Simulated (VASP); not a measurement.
# YAu (Pm-3m) in VASP: further runs, part 2 of 2

VASP 6.6.1.

### Step 4. Single point, PBEsol (22.66 Å³/atom)

This run uses another cell than the first one, of 22.66 Å³/atom.

Input file INCAR:

```
PREC = Accurate ; ENCUT = 500
EDIFF = 1E-6 ; ISMEAR = 0
SIGMA = 0.05 ; LREAL = F
LASPH = T ; NELM = 120
ALGO = Normal ; ISIF = 2
LWAVE = F ; LCHARG = T
GGA = PS ; LELF = T
LVHAR = T ; NBANDS = 18
GGA_COMPAT = F
```

Input file KPOINTS:

```
regular mesh
0
Gamma
  10 10 10
```

Input file POSCAR:

```
YAu
1.0
    3.5653518368      0.0000000000      0.0000000000
    0.0000000000      3.5653518368      0.0000000000
    0.0000000000      0.0000000000      3.5653518368
Y Au
1 1
Direct
    0.0000000000      0.0000000000      0.0000000000
    0.5000000000      0.5000000000      0.5000000000
```

Potentials or basis: VASP PAW PBE potentials, release 64 (Y_sv, Au).

Run with:

```
> cat potpaw_PBE.64/Y_sv/POTCAR potpaw_PBE.64/Au/POTCAR > POTCAR
> mpirun -np 1 vasp_std > vasp.out
```

OUTCAR:

```text
PREC = Accurate
   ENCUT = 500
   EDIFF = 1E-6
   ISMEAR = 0
   LREAL = F
   LASPH = T
   NELM = 120
   ISIF = 2
   GGA = PS

 ion  position               nearest neighbor table
   1  0.000  0.000  0.000-   2 3.09   2 3.09   2 3.09   2 3.09   2 3.09   2 3.09   2 3.09   2 3.09

   2  0.500  0.500  0.500-   1 3.09   1 3.09   1 3.09   1 3.09   1 3.09   1 3.09   1 3.09   1 3.09

  LATTYP: Found a simple cubic cell.
 ALAT       =     3.5653518368

  Lattice vectors:

 A1 = (   3.5653518368,   0.0000000000,   0.0000000000)
 A2 = (   0.0000000000,   3.5653518368,   0.0000000000)
 A3 = (   0.0000000000,   0.0000000000,   3.5653518368)

Analysis of symmetry for initial positions (statically):
=====================================================================
 Subroutine PRICEL returns:
 Original cell was already a primitive cell.

 Routine SETGRP: Setting up the symmetry group for a
 simple cubic supercell.

 Subroutine GETGRP returns: Found 48 space group operations
 (whereof 48 operations were pure point group operations)
 out of a pool of 48 trial point group operations.

The static configuration has the point symmetry O_h .

Analysis of symmetry for dynamics (positions and initial velocities):
=====================================================================
 Subroutine PRICEL returns:
 Original cell was already a primitive cell.

 Routine SETGRP: Setting up the symmetry group for a
 simple cubic supercell.

 Subroutine GETGRP returns: Found 48 space group operations
 (whereof 48 operations were pure point group operations)
 out of a pool of 48 trial point group operations.

The dynamic configuration has the point symmetry O_h .

 Subroutine INISYM returns: Found 48 space group operations
 (whereof 48 operations are pure point group operations),
 and found     1 'primitive' translations

----------------------------------------------------------------------------------------

                                     Primitive cell

  volume of cell :      45.3218

  direct lattice vectors                    reciprocal lattice vectors
     3.565351837  0.000000000  0.000000000     0.280477228  0.000000000  0.000000000
     0.000000000  3.565351837  0.000000000     0.000000000  0.280477228  0.000000000
     0.000000000  0.000000000  3.565351837     0.000000000  0.000000000  0.280477228

  length of vectors
     3.565351837  3.565351837  3.565351837     0.280477228  0.280477228  0.280477228

  position of ions in fractional coordinates (direct lattice)
     0.000000000  0.000000000  0.000000000
     0.500000000  0.500000000  0.500000000

  ion indices of the primitive-cell ions
   primitive index   ion index
                 1           1
                 2           2

----------------------------------------------------------------------------------------

 KPOINTS: regular mesh

Automatic generation of k-mesh.
 Grid dimensions read from file:
 generate k-points for:   10   10   10

 Generating k-lattice:

  Cartesian coordinates                     Fractional coordinates (reciprocal lattice)
     0.028047723  0.000000000  0.000000000     0.100000000  0.000000000  0.000000000
     0.000000000  0.028047723  0.000000000     0.000000000  0.100000000  0.000000000
     0.000000000  0.000000000  0.028047723     0.000000000  0.000000000  0.100000000

  Length of vectors
     0.028047723  0.028047723  0.028047723

  Shift w.r.t. Gamma in fractional coordinates (k-lattice)
     0.000000000  0.000000000  0.000000000

 Subroutine IBZKPT returns following result:
 ===========================================

 Found     56 irreducible k-points:

 Following reciprocal coordinates:
            Coordinates               Weight
  0.000000  0.000000  0.000000      1.000000
  0.100000  0.000000  0.000000      6.000000
  0.200000  0.000000  0.000000      6.000000
  0.300000  0.000000  0.000000      6.000000
  0.400000  0.000000  0.000000      6.000000
  0.500000  0.000000  0.000000      3.000000
[... 16 lines left out ...]
  0.200000  0.100000  0.100000     24.000000
  0.300000  0.100000  0.100000     24.000000
 [... further k-points ...]
   k-points           NKPTS =     56   k-points in BZ     NKDIM =     56   number of bands    NBANDS=     18
   number of dos      NEDOS =    301   number of ions     NIONS =      2
   total plane-waves  NPLWV =  21952
   dimension x,y,z NGX =    28 NGY =   28 NGZ =   28
   dimension x,y,z NGXF=    56 NGYF=   56 NGZF=   56
   ions per type =               1   1
   NGX,Y,Z   is equivalent  to a cutoff of  13.06, 13.06, 13.06 a.u.
   NGXF,Y,Z  is equivalent  to a cutoff of  26.11, 26.11, 26.11 a.u.
 SYSTEM =  unknown system
   PREC   = accura    normal or accurate (medium, high low for compatibility)
   ISTART =      0    job   : 0-new  1-cont  2-samecut
   ICHARG =      2    charge: 1-file 2-atom 10-const
   ISPIN  =      1    spin polarized calculation?
   LNONCOLLINEAR =      F non collinear calculations
   LSORBIT =      F    spin-orbit coupling
   LASPH  =      T    aspherical Exc in radial PAW
   ENCUT  =  500.0 eV  36.75 Ry    6.06 a.u.   6.50  6.50  6.50*2*pi/ulx,y,z
   NELM   =    120;   NELMIN=  2; NELMDL= -5     # of ELM steps
   EDIFF  = 0.1E-05   stopping-criterion for ELM
   LREAL  =      F    real-space projection
   EDIFFG = 0.1E-04   stopping-criterion for IOM
   NSW    =      0    number of steps for IOM
   IBRION =     -1    ionic relax: 0-MD 1-quasi-New 2-CG
   NFREE  =      0    steps in history (QN), initial steepest desc. (CG)
   ISIF   =      2    stress and relaxation
   ISYM   =      2    0-nonsym 1-usesym 2-fastsym
   POTIM  = 0.5000    time-step for ionic-motion
   TEBEG  =    0.0;   TEEND  =   0.0 temperature during run
   PSTRESS=    0.0 pullay stress
   NELECT =      22.0000    total number of electrons
   NUPDOWN=      -1.0000    fix difference up-down
   EMIN   =  10.00;   EMAX   =-10.00  energy-range for DOS
   EFERMI =   0.00;   METHOD = LEGACY
   ISMEAR =     0;   SIGMA  =   0.05  broadening in eV -4-tet -1-fermi 0-gaus
   EFERMI_NEDOS =   21; number of points for ismear=-14 and -15
   IALGO  =     38    algorithm
   IMIX   =      4    mixing-type and parameters
     AMIX     =   0.40;   BMIX     =  1.00
     AMIX_MAG =   1.60;   BMIX_MAG =  1.00
  volume/ion in A,a.u.               =      22.66       152.92
  Fermi-wavevector in a.u.,A,eV,Ry     =   1.286609  2.431339 22.522585  1.655363
  Thomas-Fermi vector in A             =   2.418673
   LORBIT       =      0    0 simple, 1 ext, 2 COOP (PROOUT), +10 PAW based schemes
   GGA     = PS    functional components
   LHFCALC =     F    Hartree Fock is set to
   AEXX    =    0.0000 exact exchange contribution
   IVDW    =     0    specifies the selected vdW correction
   LEPSILON=     F    determine dielectric tensor
   LRPA    =     F    only Hartree local field effects (RPA)
 non-spin polarized calculation
 Gauss-broadening in eV      SIGMA  =   0.05
  energy-cutoff  :      500.00
  volume of cell :       45.32
 maximum number of plane-waves:      1189
 NGX is ok and might be reduce to    28
   NGX = 13   NGY = 13   NGZ = 13

 number of electron      22.0000000 magnetization

 Free energy of the ion-electron system (eV)
  ---------------------------------------------------
  ext. energy  EPLUGINS =         0.00000000
  ---------------------------------------------------
  free energy    TOTEN  =       -12.48523768 eV

  energy without entropy =      -12.48472225  energy(sigma->0) =      -12.48497996

 E-fermi :   6.1601     XC(G=0): -11.1911

 val. band max:        6.1376820019   @ k =   0.5000   0.0000   0.0000
 cond. band min:       6.1842567056   @ k =   0.3000   0.3000   0.3000
 fundamental gap:      0.0465747037
 Fermi energy:         6.1600569866

 k-point     1 :       0.0000    0.0000    0.0000
  band No.  band energies     occupation
      1     -36.7861      2.00000
      2     -16.6511      2.00000
      3     -16.6511      2.00000
      4     -16.6511      2.00000
      5      -1.4340      2.00000
      6       0.5087      2.00000
[... 10 lines left out ...]
     17      11.8258      0.00000
     18      11.8258      0.00000
[... 463 lines left out ...]
 k-point    24 :       0.3000    0.1000    0.1000
  band No.  band energies     occupation
      1     -36.7649      2.00000
      2     -16.8821      2.00000
      3     -16.6663      2.00000
      4     -16.6645      2.00000
      5       0.0711      2.00000
      6       0.8897      2.00000
[... 10 lines left out ...]
     17      14.3442      0.00000
     18      15.5045      0.00000

 [... further k-points ...]

------------------------ aborting loop because EDIFF is reached ----------------------------------------

  FORCE on cell =-STRESS in cart. coord.  units (eV):
  Direction    XX          YY          ZZ          XY          YZ          ZX
  --------------------------------------------------------------------------------------
  -------------------------------------------------------------------------------------
  Total       -0.3525975     -0.3525975     -0.3525975     -0.0000000     -0.0000000      0.0000000
  in kB      -12.4647247    -12.4647247    -12.4647247     -0.0000000     -0.0000000      0.0000000
  external PRESSURE =     -12.4647247 kB  Pullay stress =       0.0000000 kB

 VOLUME and BASIS-vectors are now :
 -----------------------------------------------------------------------------
  energy-cutoff  :      500.00
  volume of cell :       45.32
      direct lattice vectors                 reciprocal lattice vectors
     3.565351837  0.000000000  0.000000000     0.280477228  0.000000000  0.000000000
     0.000000000  3.565351837  0.000000000     0.000000000  0.280477228  0.000000000
     0.000000000  0.000000000  3.565351837     0.000000000  0.000000000  0.280477228

 POSITION                                       TOTAL-FORCE (eV/Angst)
 -----------------------------------------------------------------------------------
      0.00000      0.00000      0.00000         0.000000      0.000000      0.000000
      1.78268      1.78268      1.78268         0.000000      0.000000      0.000000
 -----------------------------------------------------------------------------------
    total drift:                                0.000000      0.000000      0.000000

  FREE ENERGIE OF THE ION-ELECTRON SYSTEM (eV)
  ---------------------------------------------------
  free  energy   TOTEN  =       -12.4852376798 eV

  energy  without entropy=      -12.4847222468  energy(sigma->0) =      -12.48497996
```

OSZICAR:

```text
N       E                     dE             d eps       ncg     rms          rms(c)
DAV:   1     0.916786047778E+02    0.91679E+02   -0.11162E+04  2016   0.115E+03
DAV:   2    -0.102054134949E+02   -0.10188E+03   -0.97874E+02  2410   0.248E+02
DAV:   3    -0.133294551743E+02   -0.31240E+01   -0.30984E+01  2790   0.348E+01
DAV:   4    -0.133865803308E+02   -0.57125E-01   -0.57007E-01  2396   0.431E+00
DAV:   5    -0.133876816696E+02   -0.11013E-02   -0.11011E-02  2530   0.515E-01    0.333E+01
DAV:   6    -0.126407147151E+02    0.74697E+00   -0.20818E+00  2132   0.105E+01    0.177E+01
DAV:   7    -0.124938196468E+02    0.14690E+00   -0.43222E-01  2328   0.397E+00    0.766E+00
DAV:   8    -0.124911702699E+02    0.26494E-02   -0.11818E-01  2540   0.242E+00    0.118E+00
DAV:   9    -0.124853909234E+02    0.57793E-02   -0.30575E-02  2138   0.119E+00    0.498E-01
DAV:  10    -0.124852274306E+02    0.16349E-03   -0.12208E-03  2260   0.228E-01    0.594E-02
DAV:  11    -0.124852366496E+02   -0.92190E-05   -0.74407E-05  2328   0.624E-02    0.714E-02
DAV:  12    -0.124852380668E+02   -0.14172E-05   -0.17499E-05  2204   0.304E-02    0.187E-02
DAV:  13    -0.124852376798E+02    0.38700E-06   -0.10821E-06  1664   0.748E-03
   1 F= -.12485238E+02 E0= -.12484980E+02  d E =-.515433E-03
```

stdout:

```text
POSCAR found type information on POSCAR Y Au
 POSCAR found :  2 types and       2 ions
 scaLAPACK will be used
 -----------------------------------------------------------------------------
|                                                                             |
|                                                                             |
|     You enforced a specific xc type in the INCAR file but a different       |
|     I HOPE YOU KNOW WHAT YOU ARE DOING!                                     |
|                                                                             |
 -----------------------------------------------------------------------------

 LDA part: xc-table for (Slater+PW92), standard interpolation
 POSCAR, INCAR and KPOINTS ok, starting setup
 FFT: planning ... GRIDC
 FFT: planning ... GRID_SOFT
 FFT: planning ... GRID
 WAVECAR not read
 entering main loop
```

Run time: 46 s. Hardware: 1 thread of Intel Xeon 8481C, shared host; peak memory 0.2 GiB.

What came out:

| Item | Value |
| --- | --- |
| Free energy | -12.4852 eV |
| Pressure | -1.2 GPa |
| Band gap on the k mesh | zero (bands 11 and 12 overlap by 2.66 eV) |

Caveat: the PAW data sets were made with another functional, which shifts forces and pressure a little; spin-orbit coupling is left out, which moves the levels of the heavy elements.

### Step 5. Summary

| cell | gap on the mesh (eV) | pressure (GPa) |
| --- | --- | --- |
| a = 3.586 Å, 2 atoms | none | -2.7 |
| a = 3.553 Å, 2 atoms | none | -0.2 |
| a = 3.565 Å, 2 atoms | none | -1.2 |

Alike in all rows: task single point; level PBEsol; potentials or basis VASP PAW PBE potentials, release 64 (Y_sv, Au); no spin polarisation; k mesh 10 × 10 × 10; cutoff (eV) 500; smearing gaussian 0.05 eV.

Caveats: the PAW data sets were made with another functional, which shifts forces and pressure a little; spin-orbit coupling is left out, which moves the levels of the heavy elements.

Absolute energies hang on the potentials; compare differences alone.

The gap in the log of VASP goes by the Fermi energy; the results here count the filled bands.